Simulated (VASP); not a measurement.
# Al3Cu2 in VASP: a series of runs

The runs below take Al3Cu2 through single point, with PBEsol.

Program: VASP 6.6.1. These are calculated values, not measurements. Logs are shortened: lines on timing, memory, paths and dates and some standing lists are left out, and cuts for length are marked.

**1. The cell of the first run**

The cell holds a disordered packing, 20 atoms: a = 6.895 Å, b = 6.976 Å, c = 7.003 Å, α = 89.88°, β = 90.99°, γ = 93.07°.

**2. Single point, PBEsol**

Input file INCAR:

```
PREC = Accurate
ENCUT = 520
EDIFF = 1E-6
ISMEAR = -1
SIGMA = 0.1482
LREAL = Auto
LASPH = T
NELM = 100
ALGO = Normal
ISIF = 2
LWAVE = F
LCHARG = F
GGA = PS
NBANDS = 78
ISYM = 0
```

Input file KPOINTS:

```
Automatic mesh
0
Gamma
  1 1 1
  0.25 0.25 0.25
```

Input file POSCAR:

```
Al3Cu2
1.0
    6.8921920000     -0.1854640000     -0.0600550000
   -0.1854640000      6.9738980000      0.0067840000
   -0.0600550000      0.0067840000      7.0022850000
Al Cu
12 8
Direct
    0.7280673562      0.1313789431      0.8985753665
    0.0864495477      0.9072945425      0.4912564458
    0.0991324835      0.9616622536      0.8781014318
    0.5454754079      0.7024636285      0.3203651397
   -0.0897385703      0.4834662438      1.0021307209
    0.4948938986      0.3861679059      0.6595541441
   -0.0288223201      0.2397542234      0.6370869770
    0.6209070003      0.7679662638      0.9244553295
    0.3699539618      0.2869822066      0.3463303333
    0.2557548246      0.6381326668      1.1138243108
    0.5611308346      0.4278638888      0.0459095972
    0.2151987170      0.6129996650      0.7310549584
    0.8347647270      0.8508080351      0.2653819309
   -0.0163464866      0.1394910942      0.1853850570
    0.3775165454      0.9750037938      0.2368397359
    0.8819604979      0.6958916669      0.6648611430
    0.4127627112      0.1635198963      0.9291782819
    0.4912905538      0.8437421381      0.6192662120
    0.8190527581      0.4167547635      0.3430998523
    0.6652947411      0.1437530174      0.4875211528
```

Potentials or basis: VASP PAW PBE potentials, release 64 (Al, Cu).

Launch:

```sh
> cat potpaw_PBE.64/Al/POTCAR potpaw_PBE.64/Cu/POTCAR > POTCAR
> mpirun -np 1 vasp_std > vasp.out
```

OUTCAR:

```text
PREC = Accurate
   ENCUT = 520
   EDIFF = 1E-6
   ISMEAR = -1
   LREAL = Auto
   LASPH = T
   NELM = 100
   ISIF = 2
   GGA = PS
   ISYM = 0

 ion  position               nearest neighbor table
   1  0.728  0.131  0.899-  17 2.21   7 2.59   8 2.61  11 2.64  14 2.65   5 2.79   3 2.88  20 2.91
                             6 2.96
   2  0.086  0.907  0.491-  16 2.34  13 2.35   7 2.70  15 2.73   3 2.74  14 2.79  12 2.82  18 2.97

   3  0.099  0.962  0.878-  17 2.54  14 2.64   2 2.74   7 2.74  16 2.75  12 2.80   1 2.88  10 3.03

   4  0.545  0.702  0.320-  13 2.24  15 2.35  18 2.36  10 2.47  11 2.72  19 2.82   8 2.86   9 3.09
                             6 3.25
   5  0.910  0.483  0.002-  11 2.44  19 2.52  10 2.67  14 2.78   1 2.79  16 2.79   8 2.93  12 2.96
                             7 3.12
   6  0.495  0.386  0.660-   9 2.43  20 2.44  17 2.50  12 2.61  11 2.75   1 2.96   4 3.25   8 3.32

   7  0.971  0.240  0.637-  20 2.40   1 2.59  19 2.63   2 2.70   3 2.74  12 3.09   5 3.12
   8  0.621  0.768  0.924-  18 2.37  11 2.53   1 2.61  16 2.65  13 2.83   4 2.86   5 2.93  10 2.96
                            12 3.22   6 3.32
   9  0.370  0.287  0.346-  15 2.31   6 2.43  20 2.50  11 2.66  14 3.01  10 3.07  17 3.07   4 3.09

  10  0.256  0.638  0.114-   4 2.47  15 2.60   5 2.67  11 2.68  12 2.70   8 2.96   3 3.03   9 3.07

  11  0.561  0.428  0.046-  17 2.21   5 2.44   8 2.53   1 2.64   9 2.66  10 2.68  19 2.72   4 2.72
                             6 2.75
  12  0.215  0.613  0.731-  16 2.44  18 2.56   6 2.61  10 2.70   3 2.80   2 2.82   5 2.96   7 3.09
                             8 3.22
  13  0.835  0.851  0.265-   4 2.24  14 2.28   2 2.35   8 2.83
  14  0.984  0.139  0.185-  13 2.28  19 2.56   3 2.64   1 2.65   5 2.78   2 2.79   9 3.01
  15  0.378  0.975  0.237-   9 2.31   4 2.35  17 2.53  10 2.60   2 2.73
  16  0.882  0.696  0.665-   2 2.34  12 2.44   8 2.65   3 2.75   5 2.79
  17  0.413  0.164  0.929-   1 2.21  11 2.21   6 2.50  15 2.53   3 2.54   9 3.07
  18  0.491  0.844  0.619-   4 2.36   8 2.37  20 2.54  12 2.56   2 2.97
  19  0.819  0.417  0.343-  20 2.36   5 2.52  14 2.56   7 2.63  11 2.72   4 2.82
  20  0.665  0.144  0.488-  19 2.36   7 2.40   6 2.44   9 2.50  18 2.54   1 2.91

IMPORTANT INFORMATION: All symmetrisations will be switched off!
NOSYMM: (Re-)initialisation of all symmetry stuff for point group C_1.

----------------------------------------------------------------------------------------

                                     Primitive cell

  volume of cell :     336.3018

  direct lattice vectors                    reciprocal lattice vectors
     6.892192000 -0.185464000 -0.060055000     0.145206421  0.003860415  0.001241621
    -0.185464000  6.973898000  0.006784000     0.003860415  0.143494598 -0.000105913
    -0.060055000  0.006784000  7.002285000     0.001241621 -0.000105913  0.142821277

  length of vectors
     6.894948445  6.976366979  7.002545812     0.145263034  0.143546555  0.142826713

  position of ions in fractional coordinates (direct lattice)
     0.728067356  0.131378943  0.898575366
     0.086449548  0.907294542  0.491256446
     0.099132484  0.961662254  0.878101432
     0.545475408  0.702463628  0.320365140
     0.910261430  0.483466244  0.002130721
     0.494893899  0.386167906  0.659554144
[... 12 lines left out ...]
     0.819052758  0.416754764  0.343099852
     0.665294741  0.143753017  0.487521153

  ion indices of the primitive-cell ions
   primitive index   ion index
                 1           1
                 2           2
                 3           3
                 4           4
                 5           5
                 6           6
[... 12 lines left out ...]
                19          19
                20          20

----------------------------------------------------------------------------------------

 KPOINTS: Automatic mesh

Automatic generation of k-mesh.
 Grid dimensions read from file:
 generate k-points for:    1    1    1

 Generating k-lattice:

  Cartesian coordinates                     Fractional coordinates (reciprocal lattice)
     0.145206421  0.003860415  0.001241621     1.000000000 -0.000000000  0.000000000
     0.003860415  0.143494598 -0.000105913    -0.000000000  1.000000000  0.000000000
     0.001241621 -0.000105913  0.142821277     0.000000000  0.000000000  1.000000000

  Length of vectors
     0.145263034  0.143546555  0.142826713

  Shift w.r.t. Gamma in fractional coordinates (k-lattice)
     0.250000000  0.250000000  0.250000000

 Subroutine IBZKPT returns following result:
 ===========================================

 Found      1 irreducible k-points:

 Following reciprocal coordinates:
            Coordinates               Weight
  0.250000  0.250000  0.250000      2.000000
   k-points           NKPTS =      1   k-points in BZ     NKDIM =      1   number of bands    NBANDS=     78
   number of dos      NEDOS =    301   number of ions     NIONS =     20
   total plane-waves  NPLWV = 157464
   dimension x,y,z NGX =    54 NGY =   54 NGZ =   54
   dimension x,y,z NGXF=   108 NGYF=  108 NGZF=  108
   ions per type =              12   8
   NGX,Y,Z   is equivalent  to a cutoff of  13.02, 12.87, 12.82 a.u.
   NGXF,Y,Z  is equivalent  to a cutoff of  26.04, 25.74, 25.64 a.u.
 SYSTEM =  unknown system
   PREC   = accura    normal or accurate (medium, high low for compatibility)
   ISTART =      0    job   : 0-new  1-cont  2-samecut
   ICHARG =      2    charge: 1-file 2-atom 10-const
   ISPIN  =      1    spin polarized calculation?
   LNONCOLLINEAR =      F non collinear calculations
   LSORBIT =      F    spin-orbit coupling
   LASPH  =      T    aspherical Exc in radial PAW
   ENCUT  =  520.0 eV  38.22 Ry    6.18 a.u.  12.82 12.97 13.02*2*pi/ulx,y,z
   NELM   =    100;   NELMIN=  2; NELMDL= -5     # of ELM steps
   EDIFF  = 0.1E-05   stopping-criterion for ELM
   LREAL  =      T    real-space projection
   EDIFFG = 0.1E-04   stopping-criterion for IOM
   NSW    =      0    number of steps for IOM
   IBRION =     -1    ionic relax: 0-MD 1-quasi-New 2-CG
   NFREE  =      0    steps in history (QN), initial steepest desc. (CG)
   ISIF   =      2    stress and relaxation
   ISYM   =      0    0-nonsym 1-usesym 2-fastsym
   POTIM  = 0.5000    time-step for ionic-motion
   TEBEG  =    0.0;   TEEND  =   0.0 temperature during run
   PSTRESS=    0.0 pullay stress
   NELECT =     124.0000    total number of electrons
   NUPDOWN=      -1.0000    fix difference up-down
   EMIN   =  10.00;   EMAX   =-10.00  energy-range for DOS
   EFERMI =   0.00;   METHOD = LEGACY
   ISMEAR =    -1;   SIGMA  =   0.15  broadening in eV -4-tet -1-fermi 0-gaus
   EFERMI_NEDOS =   21; number of points for ismear=-14 and -15
   IALGO  =     38    algorithm
   IMIX   =      4    mixing-type and parameters
     AMIX     =   0.40;   BMIX     =  1.00
     AMIX_MAG =   1.60;   BMIX_MAG =  1.00
  volume/ion in A,a.u.               =      16.82       113.47
  Fermi-wavevector in a.u.,A,eV,Ry     =   1.173921  2.218390 18.750072  1.378091
  Thomas-Fermi vector in A             =   2.310327
   LORBIT       =      0    0 simple, 1 ext, 2 COOP (PROOUT), +10 PAW based schemes
   GGA     = PS    functional components
   LHFCALC =     F    Hartree Fock is set to
   AEXX    =    0.0000 exact exchange contribution
   IVDW    =     0    specifies the selected vdW correction
   LEPSILON=     F    determine dielectric tensor
   LRPA    =     F    only Hartree local field effects (RPA)
 non-spin polarized calculation
  energy-cutoff  :      520.00
  volume of cell :      336.30
 maximum number of plane-waves:      9078
 NGX is ok and might be reduce to    54
   NGX = 25   NGY = 25   NGZ = 27

 number of electron     123.9999983 magnetization

 Free energy of the ion-electron system (eV)
  ---------------------------------------------------
  ext. energy  EPLUGINS =         0.00000000
  ---------------------------------------------------
  free energy    TOTEN  =       -77.97308823 eV

  energy without entropy =      -77.30169826  energy(sigma->0) =      -77.63739324

 E-fermi :   6.4990     XC(G=0): -10.4126

 val. band max:        6.4447448403   @ k =   0.2500   0.2500   0.2500
 cond. band min:       6.5973683187   @ k =   0.2500   0.2500   0.2500
 fundamental gap:      0.1526234784
 Fermi energy:         6.4989978701

 k-point     1 :       0.2500    0.2500    0.2500
  band No.  band energies     occupation
      1      -3.2793      2.00000
      2      -2.0134      2.00000
      3      -1.7926      2.00000
      4      -1.4020      2.00000
      5      -0.3598      2.00000
      6      -0.1647      2.00000
[... 66 lines left out ...]
     73       8.6866      0.00000
     74       9.0019      0.00000
 [bands above 74 left out]

------------------------ aborting loop because EDIFF is reached ----------------------------------------

  FORCE on cell =-STRESS in cart. coord.  units (eV):
  Direction    XX          YY          ZZ          XY          YZ          ZX
  --------------------------------------------------------------------------------------
  -------------------------------------------------------------------------------------
  Total       -1.4284991      0.5747330     -8.0502944     -4.7190955     -9.9687283    -12.0493522
  in kB       -6.8055217      2.7380890    -38.3524577    -22.4822723    -47.4920807    -57.4043944
  external PRESSURE =     -14.1399635 kB  Pullay stress =       0.0000000 kB

 VOLUME and BASIS-vectors are now :
 -----------------------------------------------------------------------------
  energy-cutoff  :      520.00
  volume of cell :      336.30
      direct lattice vectors                 reciprocal lattice vectors
     6.892192000 -0.185464000 -0.060055000     0.145206421  0.003860415  0.001241621
    -0.185464000  6.973898000  0.006784000     0.003860415  0.143494598 -0.000105913
    -0.060055000  0.006784000  7.002285000     0.001241621 -0.000105913  0.142821277

 POSITION                                       TOTAL-FORCE (eV/Angst)
 -----------------------------------------------------------------------------------
      4.93965      0.78729      6.24925         1.208049     -0.835819     -0.025435
      0.39805      6.31468      3.44088         1.607496      0.505106     -0.705648
      0.45215      6.69411      6.14929        -0.434918     -0.188878      0.638116
      3.61000      4.79992      2.21529         0.193777     -1.399146      1.018797
      6.18390      3.20284     -0.03647         1.458242      0.523214     -0.214797
      3.29967      2.60578      4.59128         0.821465      0.656410      0.629846
[... 12 lines left out ...]
      5.54717      2.75683      2.35612        -0.078852      0.738638     -0.022267
      4.52940      0.88244      3.37478        -0.151927     -1.023894     -0.345934
 -----------------------------------------------------------------------------------
    total drift:                               -0.002174     -0.002811     -0.003962

  FREE ENERGIE OF THE ION-ELECTRON SYSTEM (eV)
  ---------------------------------------------------
  free  energy   TOTEN  =       -77.9730882285 eV

  energy  without entropy=      -77.3016982589  energy(sigma->0) =      -77.63739324
```

It took 2.6 min on 1 thread of Intel Xeon 8259CL, shared host; peak memory 0.37 GiB.

What came out:

```yaml
Free_energy: -77.9731 eV
Pressure: -1.4 GPa
Largest_force: 2.178 eV/Å
```

Forces on the atoms (eV/Å):
```
Al   1.208 -0.836 -0.025
Al   1.607  0.505 -0.706
Al  -0.435 -0.189  0.638
Al   0.194 -1.399  1.019
Al   1.458  0.523 -0.215
Al   0.821  0.656  0.630
Al   0.774  1.091 -0.739
Al   0.273  0.256  0.486
Al  -1.069  0.509 -1.115
Al  -1.115  0.118  0.190
Al  -0.272  0.418  0.973
Al  -0.085 -0.180 -0.307
Cu   0.251 -0.442 -0.611
Cu   0.582  0.780  0.152
Cu  -0.654 -0.454 -0.326
Cu  -1.112 -0.444  0.214
Cu  -1.806 -1.217 -0.046
Cu  -0.392  0.588  0.156
Cu  -0.079  0.739 -0.022
Cu  -0.152 -1.024 -0.346
```

Stress tensor (GPa, compression positive):
```
-0.68 -2.25 -5.74
-2.25  0.27 -4.75
-5.74 -4.75 -3.84
```

Levels at points of the mesh, in eV from the Fermi level:
```csv
k point,band 59,band 60,band 61,band 62,band 63,band 64,band 65,band 66
"(0.25, 0.25, 0.25)",-1.28,-0.94,-0.32,-0.05,0.10,0.30,0.44,0.73
```

Caveat: the k points lie up to 0.91 Å⁻¹ apart; the atoms stand as in a frame of molecular dynamics; the PAW data sets were made with another functional, which shifts forces and pressure a little.

**3. Single point, PBEsol**

Input file INCAR:

```
ALGO = Normal
EDIFF = 1E-7
ENCUT = 520
GGA = PS
ISIF = 2
ISMEAR = -1
ISYM = 0
LASPH = T
LCHARG = T
LELF = T
LREAL = Auto
LVHAR = T
LWAVE = F
NBANDS = 78
NELM = 80
PREC = Accurate
SIGMA = 0.1482
```

KPOINTS is that of step 2.

Input file POSCAR:

```
Al3Cu2
1.0
    6.8921920000     -0.1854640000     -0.0600550000
   -0.1854640000      6.9738980000      0.0067840000
   -0.0600550000      0.0067840000      7.0022850000
Al Cu
12 8
Direct
    0.6826727635      0.1383704152      0.8496549638
    0.1885644541      0.9103888630      0.5520116876
    0.0174727758      0.9709013973      0.9179330365
    0.5453959759      0.7267111209      0.3953547659
   -0.1291954710      0.5830583037      0.9681239336
    0.6486310599      0.4337209798      0.7026588000
   -0.0486410904      0.1729285493      0.5770584476
    0.5363306769      0.8249239252      1.0471286237
    0.2289571261      0.3136770480      0.3920351764
    0.2218367578      0.6512033817      1.2269710020
    0.4469125980      0.3397091725      0.0970045848
    0.2778428817      0.5940587752      0.7272328618
    0.9058113751      0.8033358525      0.2616606824
   -0.1373647926      0.2277797209      0.1384487064
    0.3433327707      1.0205831124      0.2269078185
    0.8509409578      0.7399017215      0.6230510135
    0.3254581803      0.1288964543      0.8380087296
    0.4971619416      0.8946371547      0.7061289053
    0.8299059215      0.5066529246      0.3742415321
    0.6083612706      0.1787255228      0.3870207600
```

Potentials or basis: VASP PAW PBE potentials, release 64 (Al, Cu).

Launch:

```sh
> cat potpaw_PBE.64/Al/POTCAR potpaw_PBE.64/Cu/POTCAR > POTCAR
> mpirun -np 1 vasp_std > vasp.out
```

OUTCAR:

```text
EDIFF = 1E-7
   ENCUT = 520
   GGA = PS
   ISIF = 2
   ISMEAR = -1
   ISYM = 0
   LASPH = T
   LREAL = Auto
   NELM = 80
   PREC = Accurate

 ion  position               nearest neighbor table
   1  0.683  0.138  0.850-  18 2.30   6 2.32  14 2.42  17 2.46   3 2.68   7 2.68   8 2.74  11 2.82

   2  0.189  0.910  0.552-  18 2.38   7 2.53  16 2.61  12 2.62  15 2.63  17 2.65  13 2.86   3 2.88
                            10 2.93   9 3.03   4 3.06
   3  0.017  0.971  0.918-  17 2.41  14 2.65   1 2.68  13 2.78   7 2.81  16 2.81   5 2.86   2 2.88

   4  0.545  0.727  0.395-  18 2.51   8 2.53  10 2.54  19 2.56  16 2.62  13 2.70  15 2.79   2 3.06
                             6 3.07  12 3.10
   5  0.871  0.583  0.968-  13 2.57   6 2.57  16 2.65  14 2.75   3 2.86  19 2.91   8 2.99  10 3.02
                            12 3.30
   6  0.649  0.434  0.703-   1 2.32  16 2.55   5 2.57  19 2.67  20 2.84  12 2.85   7 2.99   4 3.07
                            11 3.17
   7  0.951  0.173  0.577-   9 2.49   2 2.53   1 2.68  20 2.70   3 2.81  19 2.88   6 2.99
   8  0.536  0.825  0.047-  15 2.34  18 2.45   4 2.53   1 2.74  10 2.75  13 2.95   5 2.99  17 3.00
                            12 3.22
   9  0.229  0.314  0.392-   7 2.49  15 2.52  11 2.58  10 2.62  20 2.83   2 3.03  12 3.06
[... 186 lines left out ...]
      3      -1.6703      2.00000
      4      -1.3828      2.00000
      5      -0.4173      2.00000
      6      -0.2442      2.00000
[... 66 lines left out ...]
     73       8.7146      0.00000
     74       9.0040      0.00000
 [bands above 74 left out]

------------------------ aborting loop because EDIFF is reached ----------------------------------------

  FORCE on cell =-STRESS in cart. coord.  units (eV):
  Direction    XX          YY          ZZ          XY          YZ          ZX
  --------------------------------------------------------------------------------------
  -------------------------------------------------------------------------------------
  Total      -11.6832424      1.2523004     -5.7967842     -9.8091675    -13.4794364    -12.5987107
  in kB      -55.6602080      5.9660924    -27.6164956    -46.7319160    -64.2174673    -60.0215962
  external PRESSURE =     -25.7702037 kB  Pullay stress =       0.0000000 kB

 VOLUME and BASIS-vectors are now :
 -----------------------------------------------------------------------------
  energy-cutoff  :      520.00
  volume of cell :      336.30
      direct lattice vectors                 reciprocal lattice vectors
     6.892192000 -0.185464000 -0.060055000     0.145206421  0.003860415  0.001241621
    -0.185464000  6.973898000  0.006784000     0.003860415  0.143494598 -0.000105913
    -0.060055000  0.006784000  7.002285000     0.001241621 -0.000105913  0.142821277

 POSITION                                       TOTAL-FORCE (eV/Angst)
 -----------------------------------------------------------------------------------
      4.62842      0.84413      5.90947         0.855618     -1.131399      0.954661
      1.09763      6.31773      3.86019         0.076258      0.037531     -0.772947
     -0.11477      6.77395      6.43317        -0.275172     -0.480935      0.574831
      3.60045      4.96954      2.74056         0.913451      0.153579      1.143067
      5.83548      3.91125      6.73074         0.692885      0.303813      0.988656
      4.34785      2.90919      4.88421        -1.048021      1.584429     -1.982088
[... 12 lines left out ...]
      5.60343      3.38197      2.57414        -0.107481     -1.878082     -0.183733
      4.13655      1.13621      2.67471         0.478467      0.298526      0.563632
 -----------------------------------------------------------------------------------
    total drift:                               -0.000742     -0.002763     -0.002504

  FREE ENERGIE OF THE ION-ELECTRON SYSTEM (eV)
  ---------------------------------------------------
  free  energy   TOTEN  =       -79.6551012736 eV

  energy  without entropy=      -79.0416825603  energy(sigma->0) =      -79.34839192
```

stdout:

```text
POSCAR found type information on POSCAR AlCu
 POSCAR found :  2 types and      20 ions
 scaLAPACK will be used
 -----------------------------------------------------------------------------
|                                                                             |
|                                                                             |
|     You enforced a specific xc type in the INCAR file but a different       |
|     I HOPE YOU KNOW WHAT YOU ARE DOING!                                     |
|                                                                             |
 -----------------------------------------------------------------------------

 LDA part: xc-table for (Slater+PW92), standard interpolation
 POSCAR, INCAR and KPOINTS ok, starting setup
 FFT: planning ... GRIDC
 FFT: planning ... GRID_SOFT
 FFT: planning ... GRID
 WAVECAR not read
 entering main loop
```

Wall time 3.2 min (1 thread of Intel Xeon 8259CL, shared host); peak memory 0.37 GiB.

Results:

| Item | Value |
| --- | --- |
| Free energy | -79.6551 eV |
| Pressure | -2.6 GPa |
| Largest force | 2.745 eV/Å |

Forces in eV/Å, atoms in the order of the input:
```
Al   0.856 -1.131  0.955
Al   0.076  0.038 -0.773
Al  -0.275 -0.481  0.575
Al   0.913  0.154  1.143
Al   0.693  0.304  0.989
Al  -1.048  1.584 -1.982
Al  -1.554  0.632  0.096
Al   1.005 -0.282 -0.937
Al   0.136 -0.104  0.399
Al  -1.129 -0.354 -1.091
Al   0.649  0.815 -0.470
Al  -0.219 -0.683  0.678
Cu   0.073  1.450 -0.658
Cu   0.141  0.037  0.615
Cu  -1.232 -0.204  0.157
Cu   0.268  0.570  0.591
Cu  -0.350  0.802  0.146
Cu   0.627 -1.567 -0.812
Cu  -0.107 -1.878 -0.184
Cu   0.478  0.299  0.564
```

Caveat: the k points lie up to 0.91 Å⁻¹ apart; the atoms stand as in a frame of molecular dynamics; the PAW data sets were made with another functional, which shifts forces and pressure a little.

[end of part 1 of 2]
